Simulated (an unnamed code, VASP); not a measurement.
**ScAlN2 in two plane-wave programs**

Aim: how closely do two programs agree when they are given the same cell, functional and k mesh? The cell is generated by rule, not measured, and may not be a known phase. The cell is taken from a series of runs on this material, whose earlier steps may have relaxed, scaled, displaced or heated it; both programs get it as it stands.

Calculated with the unnamed code; plane waves, with VASP 6.6.1 beside it; HSE06.

The structure was built from a prototype and need not be the compound's stable phase.

## Step 1: The structure

It takes space group P3m1 (No. 156, trigonal). The conventional cell has a = 3.328 Å, b = 3.328 Å, c = 5.100 Å, α = 90.00°, β = 90.00°, γ = 120.00°. Nearest to Al lie 4 N at 1.88 to 1.98 Å. Nearest to N lie 1 Al at 1.88 Å and 3 Sc at 2.01 Å. Nearest to N lie 3 Al at 1.98 Å and 1 Sc at 2.15 Å. Nearest to Sc lie 4 N at 2.01 to 2.15 Å. It derives from AlN. Farther neighbours and most contacts between anions are not listed.

## Step 2: unnamed code: single point, HSE06

The unnamed code runs on its PAW soft_1 files.

With cell and atoms fixed, the geometry can't cause a difference; cores, projectors, grids and the points listed under the comparison can.

input.yaml

```yaml
crystal:
  lattice:
    - [3.32785183, 0.0, 0.0]
    - [-1.663925915, 2.8820042248, 0.0]
    - [0.0, 0.0, 5.1004472896]
  atoms:
    - { symbol: Al, position: [0.3333333333, 0.6666666667, 0.0484213202] }
    - { symbol: "N", position: [0.3333333333, 0.6666666667, 0.4174526735] }
    - { symbol: Sc, position: [0.6666666667, 0.3333333333, 0.5353816109] }
    - { symbol: "N", position: [0.6666666667, 0.3333333333, 0.9559789376] }
kpoints:
  mp_grid: { grid: [6, 6, 4] }
  band_path:
    path:
      - [0.0, 0.0, 0.0]
      - [0.5, 0.0, 0.0]
      - [0.33333333, 0.33333333, 0.0]
      - [0.0, 0.0, 0.5]
      - [0.5, 0.0, 0.5]
      - [0.33333333, 0.33333333, 0.5]
    npoints: 1
hamiltonian:
  xc: hse06
  pseudopotentials: { kind: paw, paw: { folder: soft_1 } }
scf:
  occupations: { method: fixed }
  n_extra_bands: 5
output:
  eigenvalues: true
  write_density: true
  write_potential: true
  elf: true
  volumetric_format: npy
```

Launch:

```
dft run input.yaml --threads 8 --pin off --max-ram 17510MiB --backend cpu --events-out ev --progress --plain --runs-dir out
```

Numbers of over 12 decimals in the logs are rounded to 6 here.

What it wrote:

```text
scf.n_extra_bands = 5 over 12 filled bands (N_el = 24.0): the run solves 17 bands
Engine: dft, aarch64-unknown-linux-gnu
Pseudopotentials: kind: paw
Pseudopotential: Al, paw, valence charge 3, recommended cutoff 420 eV (normal), soft_1/Al.paw
Pseudopotential: N, paw, valence charge 5, recommended cutoff 420 eV (normal), soft_1/N.paw
Pseudopotential: Sc, paw, valence charge 11, recommended cutoff 420 eV (normal), soft_1/Sc.paw
Functional definition: HSE06
  parameter a = 0.25
  parameter omega = 0.11/bohr
  exchange = pbe_x - a*pbe_x_sr(omega) + a*exact_x_sr(omega)
  correlation = pbe_c
davidson cushion auto → on  (no smearing: the cushion is to keep the highest requested band from converging to the state above it; pin scf.eigensolver.cushion to override)
Crystal: 4 atoms, lattice volume = 48.918 Å³
Basis set: ecut = 420 eV, 953 PW (Γ)
Bands: 17, of which v1, the nominal top of the filled ones, is band 12 counted from 1 (11 counted from 0)
Symmetry: 6 space group operations
Space group: P3m1 (ITA 156), of the structure as read, at distance tolerance 3.7e-5 Å
k-points: 24 of 144 (time reversal used)
Non-local potential: Al, projectors of the file, l = 0: 2, l = 1: 2, l = 2: 1
Non-local potential: N, projectors of the file, l = 0: 2, l = 1: 2, l = 2: 1
Non-local potential: Sc, projectors of the file, l = 0: 3, l = 1: 2, l = 2: 3, l = 3: 1
PAW form: soft (Blöchl's): semilocal exchange-correlation on the pseudo side does not see the compensation charge
PAW frozen core: Al, regenerated for the run's functional, and the local potential with it (the file was generated under x = pbe(κ = 0.804, μ = 0.219515), c = pbe(β = 0.066725))
PAW frozen core: N, regenerated for the run's functional, and the local potential with it (the file was generated under x = pbe(κ = 0.804, μ = 0.219515), c = pbe(β = 0.066725))
PAW frozen core: Sc, regenerated for the run's functional, and the local potential with it (the file was generated under x = pbe(κ = 0.804, μ = 0.219515), c = pbe(β = 0.066725))
PAW one-centre angular grid: Al, 110 points (default); XC on 64 Gauss nodes
PAW one-centre angular grid: N, 110 points (default); XC on 64 Gauss nodes
PAW one-centre angular grid: Sc, 590 points (default); XC on 96 Gauss nodes
Initial density: superposition of atomic densities (chi_scale 0.1, normalization cell, long waves kept (reshape's long-wave potential 0.05 eV rms))
Initial wavefunctions: pseudopotential atomic-orbital guess
Functional: x = pbe(κ = 0.804, μ = 0.219515), c = pbe(β = 0.066725), warm-up for x = pbe(κ = 0.804, μ = 0.219515) + 0.25 (exact − pbe) at short range (hse, ω = 0.207870 Å⁻¹), c = pbe(β = 0.066725); HSE06 as pw.x's `hse` composes it (authors' and Libxc's form: `xc: wpbeh`)
SCF iter   1: F=—  HF=-3449.318997 eV  |F-HF|=—  |Δ(HF+E_count)|=         —  Δρ=1.04e-1  dr2=7.82e0  ethr=1.00e-1  ⟨swp⟩=3.0  Hψ=1261  notcnv=0
preconditioner: auto → none  [insulator: Δε(μ)=2.736 eV  Ē_g=10.014 eV  n_scr=8 (ndim 8)  ℏωp=21.2 eV  f_vac=0.000]
SCF iter   2: F=—  HF=-3447.498749 eV  |F-HF|=—  |Δ(HF+E_count)|=    1.82e0  Δρ=7.80e-2  dr2=2.47e0  ethr=3.26e-2  ⟨swp⟩=3.6  Hψ=1176  notcnv=0
SCF iter   3: F=—  HF=-3447.042068 eV  |F-HF|=—  |Δ(HF+E_count)|=   4.57e-1  Δρ=2.61e-2  dr2=4.01e-1  ethr=1.03e-2  ⟨swp⟩=3.0  Hψ=1092  notcnv=0
SCF iter   4: F=—  HF=-3446.979417 eV  |F-HF|=—  |Δ(HF+E_count)|=   6.27e-2  Δρ=1.18e-2  dr2=4.23e-2  ethr=1.67e-3  ⟨swp⟩=3.0  Hψ=984  notcnv=0
SCF iter   5: F=—  HF=-3446.982206 eV  |F-HF|=—  |Δ(HF+E_count)|=   2.79e-3  Δρ=3.51e-3  dr2=4.93e-3  ethr=1.76e-4  ⟨swp⟩=2.8  Hψ=950  notcnv=0
iter 6 solved again at ethr=2.04e-6 eV; its pass at ethr=2.05e-5 eV (dr2=4.89e-4 eV) is discarded
SCF iter   6: F=-3446.981466 eV  HF=-3446.981806 eV  |F-HF|=3.39e-4  |Δ(HF+E_count)|=   4.00e-4  Δρ=9.29e-4  dr2=4.92e-4  ethr=2.04e-6  ⟨swp⟩=2.2  Hψ=2044  notcnv=0
SCF 1 stopped early in 6 iterations: F = -3446.981466 eV  dr2 = 4.92e-4
  greatest PAW one-centre occupation: 0.998 electrons in one spin orbital (limit 2), on the Sc atom at site 2 (counted from 0), in its partial waves of l = 0
Initial density: handed on by an earlier stage of this run
Initial wavefunctions: those handed on with the density
Functional: x = pbe(κ = 0.804, μ = 0.219515) + 0.25 (exact − pbe) at short range (hse, ω = 0.207870 Å⁻¹), c = pbe(β = 0.066725); HSE06 as pw.x's `hse` composes it (authors' and Libxc's form: `xc: wpbeh`)
Exchange kernel: α = 0.2500, screened, ω = 0.2079 Å⁻¹, Wigner–Seitz truncation, v(0) = 1044.9611 eV·Å³, q-mesh 6×6×4, nearest image of the exchange supercell L = 19.97 Å, pair-density grid 15×15×24, without the augmentation charges, whose exchange is taken in its separable form by FFT convolution over the k-point mesh (sized by the pseudopotential files, 20×20×36 at the most), smooth part of the exact exchange by density-matrix convolution
Frozen-core exchange: fock
SCF iter   1: F=—  HF=-3447.675917 eV  |F-HF|=—  |Δ(HF+E_count)|=         —  Δρ=1.19e-2  dr2=1.15e-1  ethr=2.05e-5  ⟨swp⟩=7.2  Hψ=2109  notcnv=0
preconditioner: auto → none  [insulator: Δε(μ)=4.453 eV  Ē_g=12.339 eV  n_scr=8 (ndim 8)  ℏωp=21.2 eV  f_vac=0.000]
SCF iter   2: F=—  HF=-3447.642573 eV  |F-HF|=—  |Δ(HF+E_count)|=   3.33e-2  Δρ=4.36e-3  dr2=1.23e-2  ethr=2.05e-5  ⟨swp⟩=5.0  Hψ=1526  notcnv=0
SCF iter   3: F=—  HF=-3447.655960 eV  |F-HF|=—  |Δ(HF+E_count)|=   1.34e-2  Δρ=2.88e-3  dr2=5.79e-3  ethr=2.05e-5  ⟨swp⟩=3.9  Hψ=1223  notcnv=0
SCF iter   4: F=—  HF=-3447.654115 eV  |F-HF|=—  |Δ(HF+E_count)|=   1.85e-3  Δρ=8.91e-4  dr2=3.72e-4  ethr=2.05e-5  ⟨swp⟩=3.1  Hψ=1053  notcnv=0
SCF iter   5: F=—  HF=-3447.654720 eV  |F-HF|=—  |Δ(HF+E_count)|=   6.05e-4  Δρ=7.81e-4  dr2=3.75e-4  ethr=1.20e-6  ⟨swp⟩=4.0  Hψ=1345  notcnv=0
SCF iter   6: F=—  HF=-3447.654623 eV  |F-HF|=—  |Δ(HF+E_count)|=   9.62e-5  Δρ=1.80e-4  dr2=3.21e-5  ethr=1.20e-6  ⟨swp⟩=3.0  Hψ=1016  notcnv=0
SCF iter   7: F=-3447.654617 eV  HF=-3447.654617 eV  |F-HF|=4.39e-9  |Δ(HF+E_count)|=   6.49e-6  Δρ=1.06e-5  dr2=1.23e-6  ethr=9.68e-8  ⟨swp⟩=3.6  Hψ=1130  notcnv=0
SCF 2 stopped early in 7 iterations: F = -3447.654617 eV  dr2 = 1.23e-6
hybrid outer 1: dexx = +1.735e-2 eV, tail = 2.87e-5 eV
Exchange kernel: α = 0.2500, screened, ω = 0.2079 Å⁻¹, Wigner–Seitz truncation, v(0) = 1044.9611 eV·Å³, q-mesh 6×6×4, nearest image of the exchange supercell L = 19.97 Å, pair-density grid 15×15×24, without the augmentation charges, whose exchange is taken in its separable form by FFT convolution over the k-point mesh (sized by the pseudopotential files, 20×20×36 at the most), smooth part of the exact exchange by density-matrix convolution
Frozen-core exchange: fock
SCF iter   1: F=—  HF=-3447.654363 eV  |F-HF|=—  |Δ(HF+E_count)|=         —  Δρ=6.26e-5  dr2=2.36e-6  ethr=5.99e-7  ⟨swp⟩=3.7  Hψ=1123  notcnv=0
preconditioner: auto → none  [insulator: Δε(μ)=4.549 eV  Ē_g=12.107 eV  n_scr=8 (ndim 8)  ℏωp=21.2 eV  f_vac=0.000]
SCF iter   2: F=—  HF=-3447.654362 eV  |F-HF|=—  |Δ(HF+E_count)|=   3.97e-7  Δρ=2.28e-5  dr2=3.01e-7  ethr=8.95e-9  ⟨swp⟩=3.9  Hψ=1211  notcnv=0
SCF iter   3: F=-3447.654363 eV  HF=-3447.654363 eV  |F-HF|=3.04e-8  |Δ(HF+E_count)|=   4.57e-7  Δρ=9.92e-6  dr2=4.43e-8  ethr=1.00e-9  ⟨swp⟩=4.7  Hψ=1281  notcnv=0  defer=23
SCF 3 converged in 3 iterations: F = -3447.654363 eV  dr2 = 4.43e-8
hybrid outer 2: dexx = +5.705e-7 eV, tail = 1.04e-7 eV, Δε = 1.14e-3 eV (about 7.35e-5 eV left of the loop's levels)
the search or the solves at the SCF's close seem to have found levels that the self-consistency loop had missed (the run counts 1). By its estimate they hold under 1e-12 electrons; where the run keeps them, the occupations were computed again with them
NSCF: frozen V_eff on 6 k-points
hybrid SCF converged: 2 outer / 10 inner (+6 warm-up), last move |dexx| = 5.71e-7 eV, tail = 1.04e-7 eV
Stability not checked: this state was not tested for a lower state beside it, because the functional holds exact exchange (a hybrid, or Hartree-Fock), whose exchange loop this test does not read (fock_operator; see scf.lower_state_search)
Free energy (F): -3447.654363 eV
Frozen-core exchange: fock
Harris-Foulkes:  -3447.654363 eV  (|F-HF|=3.04e-8)
Internal energy: -3447.654363 eV  (E = F + TS)
E sigma→0 (E₀):  -3447.654363 eV
Fermi energy:    7.017943 eV
--- Per-component energies (eV) ---
  E_band       = -173.679842
  E_kinetic    = 495.272540
  E_local      = -1361.855064  (includes V_loc(G=0)·N_el)
  E_nonlocal   = 215.711694
  E_hartree    = 511.861225
  E_xc         = -199.001692
  E_vxc        = -232.527611  (∫ρ·V_xc dr)
  E_exx        = -65.367259  (= α·E_x^exact, valence–valence)
  E_paw        = -1696.733844  (= ΣΔE_a)
  E_vpaw       = -183.273388  (= ΣTr[D̂ρ^β])
  E_aug_tail   = 0.001881  (compensation charges beyond the density's cutoff)
  E_ewald      = -1347.292114
  E_core_change = -0.251730  (= ΣΔE_core)
  E_smearing   = -0.000000  (= −TS)
  E_closure    = 0.000000  (closes the sum)
  Σ components = -3447.654363   (vs F -3447.654363, Δ=4.55e-13)
--- Band table (eV; the first three rows and the last of 24) ---
  k-point 0: bands = [... 8 lower, 5.4008, 6.3933, 6.3933, 6.8277, 11.5677, 13.8856, 13.8856, 15.5158, ... 1 higher]
  k-point 1: bands = [... 8 lower, 5.3694, 6.1703, 6.3969, 6.3969, 12.2999, 14.0918, 14.0918, 15.6252, ... 1 higher]
  k-point 2: bands = [... 8 lower, 5.3381, 5.5398, 6.4007, 6.4007, 13.2968, 14.3124, 14.3124, 14.7489, ... 1 higher]
  k-point 23: bands = [... 8 lower, 4.6852, 5.7489, 6.3000, 7.0179, 11.6489, 13.3515, 14.5903, 15.8121, ... 1 higher]
```

Elapsed: 24 s, on 8 threads of Arm Neoverse N1, shared host; peak memory 1.6 GiB.

(Part 1 of 2 ends here.)

[Lines on the potential files, build, host, timing and source positions are cut from VASP's logs without a mark.]

[Logs are printed without paths, hosts, clocks, repeated set-up lines and the standing remarks that a program may print on its own settings, such as how far it seeks lower states.]

[Hosts, paths, dates, database ids (printed as entryN), source tags and the programs' standing remarks are cut or masked in the printed files.]

[VASP runs that did not converge can be left out without a line of their own.]
